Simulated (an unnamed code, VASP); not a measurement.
# Cross-check of Pd between VASP and the unnamed code, part 3 of 3

Aim: how closely do two programs agree when they are given the same cell, functional and k mesh? The cell is taken from a series of runs on this material, whose earlier steps may have relaxed, scaled, displaced or heated it; both programs get it as it stands.

VASP 6.6.1 and the unnamed code.

So far: The starting structure; VASP: zone-centre phonons, PBEsol.

## 3. The unnamed code: zone-centre phonons, PBEsol

Level of this step: the unnamed code beside VASP: Kohn-Sham DFT, plane waves, PBEsol (unnamed code).

The unnamed code runs on its PAW soft_1 files.

The same cell, functional, mesh and smearing now go to the unnamed code, which takes its cutoff from its data sets.

Input file input.yaml:

```yaml
crystal:
  lattice:
    - [1.888726188, 1.888726188, 0.0]
    - [-1.888726188, 1.888726188, 0.0]
    - [0.0, 0.0, 39.35998088]
  atoms:
    - { symbol: Pd, position: [0.0, 0.0, 0.1626766328] }
    - { symbol: Pd, position: [0.5, 0.5, 0.2129516015] }
    - { symbol: Pd, position: [0.0, 0.0, 0.2639737055] }
    - { symbol: Pd, position: [0.5, 0.5, 0.3149958095] }
    - { symbol: Pd, position: [0.0, 0.0, 0.3652707781] }
  periodic: [true, true, false]
kpoints:
  mp_grid: { grid: [16, 16, 1] }
hamiltonian:
  xc: pbesol
  pseudopotentials: { kind: paw, paw: { folder: soft_1 }, xc_functional: pbe }
scf:
  occupations: { method: methfessel_paxton, width: 0.2 }
output:
  eigenvalues: true
phonons:
  method: fd
  supercell: [1, 1, 1]
  amplitude: 0.0005
```

Started as:

```console
$ dft run input.yaml --threads 4 --pin off --max-ram 16384MiB --backend cpu --events-out ev --progress --plain --runs-dir out
```

Numbers of over 12 decimals in the logs are rounded to 6 here.

What it wrote:

```text
Engine: dft, aarch64-unknown-linux-gnu
Pseudopotentials: kind: paw
Pseudopotential: Pd, paw, valence charge 18, recommended cutoff 420 eV (normal), soft_1/Pd.paw
Functional definition: PBEsol
  exchange = pbesol_x
  correlation = pbesol_c
Crystal: 5 atoms, lattice volume = 280.817 Å³
Basis set: ecut = 420 eV, 5479 PW (Γ), exchange–correlation on 36×36×540 points (8 copies of the dense FFT grid, shifted against one another)
Bands: 54, of which v1, the nominal top of the filled ones, is band 45 counted from 1 (44 counted from 0)
Symmetry: 16 space group operations
k-points: 45 of 256
Non-local potential: Pd, projectors of the file, l = 0: 2, l = 1: 2, l = 2: 2, l = 3: 1
PAW form: soft (Blöchl's): semilocal exchange-correlation on the pseudo side does not see the compensation charge
PAW frozen core: Pd, regenerated for the run's functional, and the local potential with it (the file was generated under x = pbe(κ = 0.804, μ = 0.219515), c = pbe(β = 0.066725))
PAW one-centre angular grid: Pd, 590 points (default); XC on 64 Gauss nodes
Initial density: superposition of atomic densities (neutral atoms: chi_scale 0, normalization atom)
Initial wavefunctions: pseudopotential atomic-orbital guess
Functional: x = pbesol(κ = 0.804, μ = 0.123457), c = pbesol(β = 0.046)
SCF iter   1: F=—  HF=-34537.448135 eV  |F-HF|=—  |Δ(HF+E_count)|=         —  Δρ=8.91e-2  dr2=2.99e1  ethr=3.10e-3  ⟨swp⟩=19.9  Hψ=18604  notcnv=0  defer=1
preconditioner: auto → LDOS  [metal: Δε(μ)=0.007 eV  Ē_g=6.488 eV  σ=0.200 eV  W_gap=0.03  n_scr=28 (ndim 8)  ℏωp=15.7 eV  f_vac=0.712  D(μ)=10.08/eV (n_scr^D=82)  β→1.0]
SCF iter   2: F=—  HF=-34540.350690 eV  |F-HF|=—  |Δ(HF+E_count)|=    2.90e0  S|Δr|=    0.00e0  Δρ=1.11e-1  dr2=3.00e1  ethr=3.10e-3  ⟨swp⟩=4.2  Hψ=7533  notcnv=0  defer=86
SCF iter   3: F=—  HF=-34531.915872 eV  |F-HF|=—  |Δ(HF+E_count)|=    8.43e0  S|Δr|=    0.00e0  Δρ=1.90e-2  dr2=1.30e0  ethr=3.10e-3  ⟨swp⟩=3.3  Hψ=6484  notcnv=0  defer=119
SCF iter   4: F=—  HF=-34531.791065 eV  |F-HF|=—  |Δ(HF+E_count)|=   1.25e-1  S|Δr|=    0.00e0  Δρ=3.69e-3  dr2=4.90e-1  ethr=1.44e-3  ⟨swp⟩=3.0  Hψ=5100  notcnv=0  defer=115
SCF iter   5: F=—  HF=-34531.772084 eV  |F-HF|=—  |Δ(HF+E_count)|=   1.90e-2  S|Δr|=    0.00e0  Δρ=2.20e-3  dr2=5.29e-2  ethr=5.44e-4  ⟨swp⟩=2.6  Hψ=3862  notcnv=0  defer=115
SCF iter   6: F=—  HF=-34531.771617 eV  |F-HF|=—  |Δ(HF+E_count)|=   4.67e-4  S|Δr|=    0.00e0  Δρ=7.95e-4  dr2=1.89e-3  ethr=5.88e-5  ⟨swp⟩=2.6  Hψ=3926  notcnv=0  defer=114
SCF iter   7: F=—  HF=-34531.771718 eV  |F-HF|=—  |Δ(HF+E_count)|=   1.01e-4  S|Δr|=    0.00e0  Δρ=2.22e-4  dr2=4.66e-4  ethr=2.11e-6  ⟨swp⟩=3.4  Hψ=5485  notcnv=0  defer=109
SCF iter   8: F=—  HF=-34531.771795 eV  |F-HF|=—  |Δ(HF+E_count)|=   7.71e-5  S|Δr|=    0.00e0  Δρ=7.92e-5  dr2=2.54e-5  ethr=5.18e-7  ⟨swp⟩=2.2  Hψ=3518  notcnv=0  defer=109
SCF iter   9: F=—  HF=-34531.771731 eV  |F-HF|=—  |Δ(HF+E_count)|=   6.44e-5  S|Δr|=    0.00e0  Δρ=3.41e-5  dr2=5.51e-6  ethr=2.82e-8  ⟨swp⟩=3.5  Hψ=5164  notcnv=0  defer=109
SCF iter  10: F=—  HF=-34531.771817 eV  |F-HF|=—  |Δ(HF+E_count)|=   8.67e-5  S|Δr|=    0.00e0  Δρ=9.19e-6  dr2=5.08e-7  ethr=6.12e-9  ⟨swp⟩=2.9  Hψ=4491  notcnv=0  defer=109
[...]
SCF 1 converged in 18 iterations: F = -34531.771817 eV  dr2 = 1.87e-12
  greatest PAW one-centre occupation: 0.999 electrons in one spin orbital (limit 2), on the Pd atom at site 4 (counted from 0), in its partial waves of l = 0
Symmetry: 2 space group operations
[...]
SCF 6 converged in 12 iterations: F = -34531.771817 eV  dr2 = 6.36e-14
[...]
SCF iter   4: F=—  HF=-34531.771817 eV  |F-HF|=—  |Δ(HF+E_count)|=  3.35e-10  S|Δr|=    0.00e0  Δρ=5.18e-7  dr2=3.68e-10  ethr=6.47e-13 (applied; sched 1.00e-12)  ⟨swp⟩=2.3  Hψ=6106  notcnv=0  defer=19
SCF iter   5: F=—  HF=-34531.771817 eV  |F-HF|=—  |Δ(HF+E_count)|=  8.73e-11  S|Δr|=    0.00e0  Δρ=4.09e-7  dr2=2.28e-10  ethr=4.09e-13 (applied; sched 1.00e-12)  ⟨swp⟩=1.3  Hψ=4043  notcnv=0  defer=19
SCF iter   6: F=—  HF=-34531.771817 eV  |F-HF|=—  |Δ(HF+E_count)|=  7.71e-10  S|Δr|=    0.00e0  Δρ=3.58e-7  dr2=1.78e-10  ethr=2.54e-13 (applied; sched 1.00e-12)  ⟨swp⟩=1.3  Hψ=4157  notcnv=0  defer=19
SCF iter   7: F=—  HF=-34531.771817 eV  |F-HF|=—  |Δ(HF+E_count)|=  7.93e-10  S|Δr|=    0.00e0  Δρ=4.47e-7  dr2=2.76e-10  ethr=1.97e-13 (applied; sched 1.00e-12)  ⟨swp⟩=1.2  Hψ=3940  notcnv=0  defer=19
SCF iter   8: F=—  HF=-34531.771817 eV  |F-HF|=—  |Δ(HF+E_count)|=  1.24e-10  S|Δr|=    0.00e0  Δρ=3.57e-7  dr2=1.79e-10  ethr=3.07e-13 (applied; sched 1.00e-12)  ⟨swp⟩=1.1  Hψ=3839  notcnv=0  defer=19
SCF iter   9: F=—  HF=-34531.771817 eV  |F-HF|=—  |Δ(HF+E_count)|=  2.76e-10  S|Δr|=    0.00e0  Δρ=1.49e-7  dr2=2.93e-11  ethr=1.98e-13 (applied; sched 1.00e-12)  ⟨swp⟩=1.1  Hψ=3904  notcnv=0  defer=19
SCF iter  10: F=—  HF=-34531.771817 eV  |F-HF|=—  |Δ(HF+E_count)|=  4.37e-11  S|Δr|=    0.00e0  Δρ=2.58e-8  dr2=2.46e-12  ethr=3.26e-14 (applied; sched 1.00e-12)  ⟨swp⟩=2.4  Hψ=6897  notcnv=0  defer=46
SCF iter  11: F=—  HF=-34531.771817 eV  |F-HF|=—  |Δ(HF+E_count)|=  4.58e-10  S|Δr|=    0.00e0  Δρ=1.70e-8  dr2=1.09e-12  ethr=2.73e-15 (applied; sched 1.00e-12)  ⟨swp⟩=2.5  Hψ=6311  notcnv=0  defer=101
SCF iter  12: F=—  HF=-34531.771817 eV  |F-HF|=—  |Δ(HF+E_count)|=  6.69e-10  S|Δr|=    0.00e0  Δρ=9.54e-9  dr2=4.21e-13  ethr=1.21e-15 (applied; sched 1.00e-12)  ⟨swp⟩=2.8  Hψ=6848  notcnv=0  defer=131
SCF iter  13: F=-34531.771817 eV  HF=-34531.771817 eV  |F-HF|=6.98e-10  |Δ(HF+E_count)|=  2.84e-10  S|Δr|=    0.00e0  Δρ=7.71e-9  dr2=2.05e-13  ethr=1.00e-12  ⟨swp⟩=7.0  Hψ=17793  notcnv=0
SCF 7 converged in 13 iterations: F = -34531.771817 eV  dr2 = 2.05e-13
SCF converged after 18 iterations
Stability not checked: this state was not tested for a lower state beside it, because cold or Methfessel-Paxton smearing, or corrected tetrahedra, fill the levels in a way that the test cannot read (fill_not_monotonic; see scf.lower_state_search)
Free energy (F): -34531.771817 eV
Harris-Foulkes:  -34531.771817 eV  (|F-HF|=2.40e-10)
Internal energy: -34531.751042 eV  (E = F + TS)
E sigma→0 (E₀):  -34531.766624 eV
Entropy (-TS):   -0.020775 eV (-4.155 meV/atom)
Fermi energy:    -5.268420 eV
--- Per-component energies (eV) ---
  E_band       = -2930.728512
  E_kinetic    = 2243.764966
  E_local      = -682533.376934  (includes V_loc(G=0)·N_el)
  E_nonlocal   = 1864.242280
  E_hartree    = 339250.717233
  E_xc         = -687.453687
  E_vxc        = -872.374509  (∫ρ·V_xc dr)
  E_paw        = -18726.747429  (= ΣΔE_a)
  E_vpaw       = -2134.419844  (= ΣTr[D̂ρ^β])
  E_aug_tail   = 0.001102  (compensation charges beyond the density's cutoff)
  E_ewald      = 324055.588799
  E_core_change = 1.512626  (= ΣΔE_core)
  E_smearing   = -0.020775  (= −TS)
  E_closure    = -0.000000  (closes the sum)
  Σ components = -34531.771817   (vs F -34531.771817, Δ=0.00e0)
--- Forces (eV/Å), atoms counted from 1 ---
  atom   1  Pd     0.00000000     0.00000000    -0.00000724
  atom   2  Pd    -0.00000000     0.00000000     0.00000025
  atom   3  Pd    -0.00000000    -0.00000000     0.00000000
  atom   4  Pd     0.00000000    -0.00000000    -0.00000025
  atom   5  Pd     0.00000000    -0.00000000     0.00000724
  max |Σ_I F_I| component: 2.21e-29 eV/Å
--- Band table (eV; the first three rows and the last of 45) ---
  k-point 0: bands = [... 41 lower, -5.8879, -5.5937, -5.5426, -5.5426, -5.2542, -5.1946, -5.0870, -5.0870, ... 5 higher]
  k-point 1: bands = [... 41 lower, -5.7879, -5.7498, -5.7403, -5.4078, -5.3350, -5.2508, -5.2285, -5.0648, ... 5 higher]
  k-point 2: bands = [... 41 lower, -6.0305, -5.9652, -5.8815, -5.4664, -5.4478, -5.2714, -5.0682, -4.8636, ... 5 higher]
  k-point 44: bands = [... 41 lower, -4.7004, -4.6998, -4.3785, -4.3785, -0.7982, -0.7982, 1.0453, 1.0453, ... 5 higher]
  ° read free of the cell's end (the report's vacuum.weakly_bound_levels)
--- Phonons: 6 displaced members + reference (amplitude 0.0005 Å, Σ member SCF iterations 70) ---
  symmetry images taken by strict's conditions (phonons.symmetry_images: auto; settled by no image being taken that strict refuses)
  ASR residual: 2.146e-4 → 0.000e0 eV/Å²; symmetrization residual: 7.955e-5 eV/Å²
  largest component of a force at the reference: 7.2e-6 eV/Å
  ASR residual per site (eV/Å²): 4.49e-5 6.06e-5 2.15e-4 6.06e-5 4.49e-5
  Γ frequencies (cm⁻¹): 0.00 0.00 0.00 40.51 40.51 74.41 85.43 85.43 124.88 124.88 141.87 147.79 147.79 190.42 219.01
  density of states and harmonic sums: on the 23×23×1 q-mesh, interpolated from the force constants of a 1×1×1 supercell (no non-analytic term)
  largest difference from the sums on the solved wave vectors: F 5.26e-1 eV, S 7.84e-4 and C_V 2.58e-4 eV/K
  zero-point energy: 0.101746 eV/cell   skipped modes (ω ≤ 0): 3   left out of the sums: 3.78e-4 of the cell's modes: C_V's classical limit lies that fraction below 3 k_B per atom; for a crystal, a wire or a layer, F and S can be off by more, and a phonons.interpolated_qmesh denser along its periods is the remedy for the sampling
```

The job ended after 2.9 min (4 threads of Arm Neoverse V2, shared host; peak memory 1.3 GiB).

## 4. Side by side

Known differences besides the potentials themselves: the unnamed code cuts the interaction across the vacuum, VASP repeats the sheet without a dipole correction; the data sets hold 90 valence electrons in the unnamed code (on its PAW soft_1 files) and 50 in VASP; the cutoff is 420 eV in the unnamed code and 500 eV in VASP; the unnamed code makes its cores anew for this functional, VASP keeps those of its PBE data sets. Total energies have different zeros and are not compared.

Both answers:

```tsv
quantity	unnamed code	VASP	difference
optical mode 1 to 2 (cm⁻¹)	40.5	40.0	+0.5
optical mode 3 (cm⁻¹)	74.4	74.1	+0.44 %
optical mode 4 to 5 (cm⁻¹)	85.4	84.3	+1.31 %
optical mode 6 to 7 (cm⁻¹)	124.9	123.9	+0.78 %
optical mode 8 (cm⁻¹)	141.9	141.3	+0.37 %
optical mode 9 to 10 (cm⁻¹)	147.8	146.6	+0.82 %
optical mode 11 (cm⁻¹)	190.4	189.3	+0.62 %
optical mode 12 (cm⁻¹)	219.0	217.9	+0.50 %
```

Modes are paired by rising frequency, not by their patterns, so a pair may set unlike modes beside each other; they are those without the splitting of longitudinal modes. Where the cell holds vacuum, a pressure given here is an average over it and none of the material.

## 5. What came out

```json
{"r.m.s. difference of the optical zone-centre modes, each program's sorted by frequency (zone-centre phonons, PBEsol)": "0.95 cm⁻¹", "difference in optical mode 4 to 5 (zone-centre phonons, PBEsol)": "+1.3 %"}
```

**Reading.** The r.m.s. difference of the optical zone-centre modes, each program's sorted by frequency is 0.95 cm⁻¹ (zone-centre phonons, PBEsol). The data sets hold unlike numbers of valence electrons (90 in the unnamed code and 50 in VASP), so part of the differences may come from the potentials. Among the rows given in per cent, the largest difference of the zone-centre phonons, PBEsol pair is in optical mode 4 to 5, +1.3 %. Such differences can come from data sets, numerical settings and the points named under the comparisons, not from the functional's error against experiment.

[Lines on the potential files, build, host, timing and source positions are cut from VASP's logs without a mark.]

[Logs are printed without paths, hosts, clocks, repeated set-up lines and the standing remarks that a program may print on its own settings, such as how far it seeks lower states.]

[Hosts, paths, dates, database ids (printed as entryN), source tags and the programs' standing remarks are cut or masked in the printed files.]

[VASP runs that did not converge can be left out without a line of their own.]
